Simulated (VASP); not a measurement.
# KLiH2 (CuAu-ordered zincblende type (invented)) (P-4m2) in VASP: vibrations by perturbation theory with PBEsol

Aim: the vibrations by perturbation theory of KLiH2 (CuAu-ordered zincblende type (invented)) with PBEsol.

Program: VASP 6.6.1. These are calculated values, not measurements. Logs are shortened: lines on timing, memory, paths and dates and some standing lists are left out, and cuts for length are marked.

### Step 1. The cell of the first run

Symmetry: P-4m2, No. 115, tetragonal system. Conventional cell: a = 4.077 Å, b = 4.077 Å, c = 3.753 Å, α = 90.00°, β = 90.00°, γ = 90.00°. Within 2.7 Å of Li (site symmetry -4m2) lie 4 H at 2.05 Å. K (site symmetry -4m2) has 8 H at 2.63 to 2.92 Å and 8 Li at 3.44 Å within 3.5 Å. Within 2.7 Å of H (site symmetry 2mm) lie 2 Li at 2.05 Å and 2 K at 2.63 Å.

### Step 2. Vibrations by perturbation theory, PBEsol

The input, INCAR:

```
SYSTEM = KLiH2
  ALGO = Normal
  EDIFF = 1E-8
  ENCUT = 520
  GGA = PS
  IBRION = 8
  ISIF = 2
  ISMEAR = 0
  LASPH = .True.
  LCHARG = .False.
  LEPSILON = .True.
  LREAL = .False.
  LWAVE = .False.
  NBANDS = 15
  NELM = 60
  NSW = 1
  PREC = Accurate
  SIGMA = 0.01
```

The input, KPOINTS:

```
k-points
0
Gamma
  8 8 8
  0 0 0
```

The input, POSCAR:

```
KLiH2
1.0
    4.0773951517      0.0000000000      0.0000000000
    0.0000000000      4.0773951517      0.0000000000
    0.0000000000      0.0000000000      3.7528443250
Li K H
1 1 2
Direct
    0.0000000000      0.0000000000      0.0000000000
    0.5000000000      0.5000000000      0.5000000000
    0.0000000000      0.5000000000      0.0576952118
    0.5000000000      0.0000000000      0.9423047882
```

Potentials or basis: VASP PAW PBE potentials, release 64 (Li_sv, K_sv, H).

Command:

```sh
> cat potpaw_PBE.64/Li_sv/POTCAR potpaw_PBE.64/K_sv/POTCAR potpaw_PBE.64/H/POTCAR > POTCAR
> mpirun -np 1 vasp_std > vasp.out
```

OUTCAR:

```text
SYSTEM = KLiH2
   EDIFF = 1E-8
   ENCUT = 520
   GGA = PS
   IBRION = 8
   ISIF = 2
   ISMEAR = 0
   LASPH = .True.
   LEPSILON = .True.
   LREAL = .False.
   NELM = 60
   NSW = 1
   PREC = Accurate

 ion  position               nearest neighbor table
   1  0.000  0.000  0.000-
   2  0.500  0.500  0.500-
   3  0.000  0.500  0.058-
   4  0.500  0.000  0.942-

  LATTYP: Found a simple tetragonal cell.
 ALAT       =     4.0773951517
 C/A-ratio  =     0.9204024102

  Lattice vectors:

 A1 = (   4.0773951517,   0.0000000000,   0.0000000000)
 A2 = (   0.0000000000,   4.0773951517,   0.0000000000)
 A3 = (   0.0000000000,   0.0000000000,   3.7528443250)

Analysis of symmetry for initial positions (statically):
=====================================================================
 Subroutine PRICEL returns:
 Original cell was already a primitive cell.

 Routine SETGRP: Setting up the symmetry group for a
 simple tetragonal supercell.

 Subroutine GETGRP returns: Found  8 space group operations
 (whereof  8 operations were pure point group operations)
 out of a pool of 16 trial point group operations.

The static configuration has the point symmetry D_2d.

Analysis of symmetry for dynamics (positions and initial velocities):
=====================================================================
 Subroutine PRICEL returns:
 Original cell was already a primitive cell.

 Routine SETGRP: Setting up the symmetry group for a
 simple tetragonal supercell.

 Subroutine GETGRP returns: Found  8 space group operations
 (whereof  8 operations were pure point group operations)
 out of a pool of 16 trial point group operations.

The dynamic configuration has the point symmetry D_2d.

 Subroutine INISYM returns: Found  8 space group operations
 (whereof  8 operations are pure point group operations),
 and found     1 'primitive' translations

----------------------------------------------------------------------------------------

                                     Primitive cell

  volume of cell :      62.3916

  direct lattice vectors                    reciprocal lattice vectors
     4.077395152  0.000000000  0.000000000     0.245254620  0.000000000  0.000000000
     0.000000000  4.077395152  0.000000000     0.000000000  0.245254620  0.000000000
     0.000000000  0.000000000  3.752844325     0.000000000  0.000000000  0.266464557

  length of vectors
     4.077395152  4.077395152  3.752844325     0.245254620  0.245254620  0.266464557

  position of ions in fractional coordinates (direct lattice)
     0.000000000  0.000000000  0.000000000
     0.500000000  0.500000000  0.500000000
     0.000000000  0.500000000  0.057695212
     0.500000000  0.000000000  0.942304788

  ion indices of the primitive-cell ions
   primitive index   ion index
                 1           1
                 2           2
                 3           3
                 4           4

[... 621 lines left out ...]

[... ionic steps 4 to 9 ...]

--------------------------------------- Ionic step       10  -------------------------------------------

------------------------ aborting loop because EDIFF is reached ----------------------------------------

--------------------------------------- Ionic step       11  -------------------------------------------

------------------------ aborting loop because EDIFF is reached ----------------------------------------

--------------------------------------- Ionic step       12  -------------------------------------------

 Free energy of the ion-electron system (eV)
  ---------------------------------------------------
  ---------------------------------------------------
  free energy    TOTEN  =        -0.01693120 eV

  energy without entropy =       -0.01693120

------------------------ aborting loop because EDIFF is reached ----------------------------------------

 INTERNAL STRAIN TENSOR  FOR ION    3  DIRECTION 3   (eV/Angst):
 -----------------------------------------------------------------------------
     0.80979  0.00000  0.00000
     0.00000 -0.83855  0.00000
     0.00000  0.00000  1.11507

 MACROSCOPIC STATIC DIELECTRIC TENSOR (including local field effects in DFT)
 ------------------------------------------------------
           3.401374    -0.000000     0.000000
           0.000000     3.401374     0.000000
          -0.000000     0.000000     3.447841
 ------------------------------------------------------

 PIEZOELECTRIC TENSOR (including local field effects)  for field in x, y, z        (e  Angst)
          XX          YY          ZZ          XY          YZ          ZX
  --------------------------------------------------------------------------------
  x    -0.00000     0.00000     0.00000     0.00000     0.00000    -0.19920
  y     0.00000     0.00000     0.00000     0.00000     0.19920     0.00000
  z    -0.11880     0.11880     0.00000     0.00000     0.00000     0.00000

 PIEZOELECTRIC TENSOR (including local field effects)  for field in x, y, z        (C/m^2)
          XX          YY          ZZ          XY          YZ          ZX
  --------------------------------------------------------------------------------
  x    -0.00000     0.00000     0.00000     0.00000     0.00000    -0.05115
  y     0.00000     0.00000     0.00000     0.00000     0.05115     0.00000
  z    -0.03051     0.03051     0.00000     0.00000     0.00000     0.00000

 BORN EFFECTIVE CHARGES (including local field effects) (in |e|, cummulative output)
 ---------------------------------------------------------------------------------
 ion    1
    1     1.05293     0.00000    -0.00000
    2     0.00000     1.05293     0.00000
    3     0.00000     0.00000     0.69008
 ion    2
    1     0.85520     0.00000     0.00000
    2     0.00000     0.85520     0.00000
    3     0.00000     0.00000     1.07643
 ion    3
    1    -0.85649     0.00000     0.00000
    2     0.00000    -1.05165     0.00000
    3     0.00000     0.00000    -0.88326
 ion    4
    1    -1.05165     0.00000    -0.00000
    2     0.00000    -0.85649     0.00000
    3     0.00000     0.00000    -0.88326

 INTERNAL STRAIN TENSOR FOR ION    4 for displacements in x,y,z  (eV/Angst):
          X           Y           Z          XY          YZ          ZX
  --------------------------------------------------------------------------------
  x     0.00000     0.00000     0.00000     0.00000     0.00000     0.82576
  y     0.00000     0.00000     0.00000     0.00000    -0.90121     0.00000
  z     0.83855    -0.80979    -1.11507     0.00000     0.00000     0.00000

 SECOND DERIVATIVES (NOT SYMMETRIZED)
 ------------------------------------
               1X          1Y          1Z          2X          2Y          2Z          3X          3Y          3Z          4X          4Y          4Z
  1X    -1.706733    0.000000    0.000000    0.824624    0.000000    0.000000    0.445253    0.000000    0.000000    0.436856    0.000000    0.000000
  1Y     0.000000   -1.706733    0.000000    0.000000    0.824624    0.000000    0.000000    0.436856    0.000000    0.000000    0.445253    0.000000
  1Z     0.000000    0.000000   -1.691530    0.000000    0.000000    0.636695    0.000000    0.000000    0.527418    0.000000    0.000000    0.527418
  2X     0.789246    0.000000    0.000000   -2.153460    0.000000    0.000000    0.959490    0.000000    0.000000    0.404724    0.000000    0.000000
  2Y     0.000000    0.789246    0.000000    0.000000   -2.153460    0.000000    0.000000    0.404724    0.000000    0.000000    0.959490    0.000000
  2Z     0.000000    0.000000    0.660003    0.000000    0.000000   -1.756199    0.000000    0.000000    0.548098    0.000000    0.000000    0.548098
  3X     0.412424    0.000000    0.000000    0.954056    0.000000    0.000000   -2.109298    0.000000    0.000000    0.742818    0.000000    0.000000
  3Y     0.000000    0.404268    0.000000    0.000000    0.398281    0.000000    0.000000   -1.545249    0.000000    0.000000    0.742700    0.000000
  3Z     0.000000    0.000000    0.541602    0.000000    0.000000    0.543630    0.000000    0.000000   -0.872412    0.000000    0.000000   -0.212820
  4X     0.404268    0.000000    0.000000    0.398281    0.000000    0.000000    0.742700    0.000000    0.000000   -1.545249    0.000000    0.000000
  4Y     0.000000    0.412424    0.000000    0.000000    0.954056    0.000000    0.000000    0.742818    0.000000    0.000000   -2.109298    0.000000
  4Z     0.000000    0.000000    0.541602    0.000000    0.000000    0.543630    0.000000    0.000000   -0.212820    0.000000    0.000000   -0.872412

 Eigenvectors and eigenvalues of the dynamical matrix
 ----------------------------------------------------

   1 f  =   25.332007 THz   159.165693 2PiTHz  844.984792 cm-1   104.764715 meV
             X         Y         Z           dx          dy          dz
      0.000000  0.000000  0.000000     0.014918   -0.009874   -0.000000
      2.038698  2.038698  1.876422     0.028973   -0.019177    0.000000
      0.000000  2.038698  0.216521    -0.688460   -0.310682    0.000000
      2.038698  0.000000  3.536323     0.469388    0.455684   -0.000000
[... 71 lines left out ...]
  12 f/i=    0.090426 THz     0.568163 2PiTHz    3.016288 cm-1     0.373972 meV
             X         Y         Z           dx          dy          dz
      0.000000  0.000000  0.000000    -0.367822   -0.062977   -0.000000
      2.038698  2.038698  1.876422    -0.891578   -0.152653   -0.000000
      0.000000  2.038698  0.216521    -0.143582   -0.024633   -0.000000
      2.038698  0.000000  3.536323    -0.143872   -0.024584   -0.000000

--------------------------------------------------------------------------------------------------------

 MACROSCOPIC STATIC DIELECTRIC TENSOR IONIC CONTRIBUTION
 ------------------------------------------------------
           5.218323    -0.000000     0.000000
          -0.000000     5.218323    -0.000000
           0.000000    -0.000000     4.263749
 ------------------------------------------------------

 ELASTIC MODULI CONTR FROM IONIC RELAXATION (kBar)
 Direction    XX          YY          ZZ          XY          YZ          ZX
 --------------------------------------------------------------------------------
 XX         -41.0806     41.0484      1.2488      0.0000     -0.0000     -0.0000
 YY          41.0484    -41.0806      1.2488      0.0000      0.0000      0.0000
 ZZ           1.2488      1.2488    -96.8150      0.0000      0.0000      0.0000
 XY           0.0000      0.0000      0.0000      0.0000      0.0000      0.0000
 YZ          -0.0000      0.0000      0.0000      0.0000    -43.0824     -0.0000
 ZX          -0.0000      0.0000      0.0000      0.0000     -0.0000    -44.2638
 --------------------------------------------------------------------------------

 PIEZOELECTRIC TENSOR IONIC CONTR  for field in x, y, z        (C/m^2)
          XX          YY          ZZ          XY          YZ          ZX
  --------------------------------------------------------------------------------
  x    -0.00000     0.00000     0.00000     0.00000    -0.00000    -0.36272
  y     0.00000    -0.00000    -0.00000     0.00000     0.35935     0.00000
  z    -0.37136     0.37136     0.00000     0.00000     0.00000    -0.00000
```

It took 31 min on 1 thread of Intel Xeon 6975P-C (Granite Rapids), shared host; peak memory 0.68 GiB.

What came out:

| Quantity | Value |
| --- | --- |
| Electronic dielectric tensor (diagonal) | 3.40, 3.40, 3.45 |
| Born charges (mean of the diagonal) | Li +0.93; K +0.93; H -0.93 e |
| Highest phonon frequency at Γ | 845 cm⁻¹ |

Phonon frequencies in cm⁻¹ (negative: imaginary):
```
              q point                                   frequencies
(0.000, 0.000, 0.000)  -3 -3 -2 227 246 246 424 548 548 567 845 845
```

Electronic dielectric tensor:
```
3.40 0.00 0.00
0.00 3.40 0.00
0.00 0.00 3.45
```

Born effective charge tensors (e):
atom 1, Li
```
1.05 0.00 0.00
0.00 1.05 0.00
0.00 0.00 0.69
```
atom 2, K
```
0.86 0.00 0.00
0.00 0.86 0.00
0.00 0.00 1.08
```
atom 3, H
```
-0.86  0.00  0.00
 0.00 -1.05  0.00
 0.00  0.00 -0.88
```
atom 4, H
```
-1.05  0.00  0.00
 0.00 -0.86  0.00
 0.00  0.00 -0.88
```
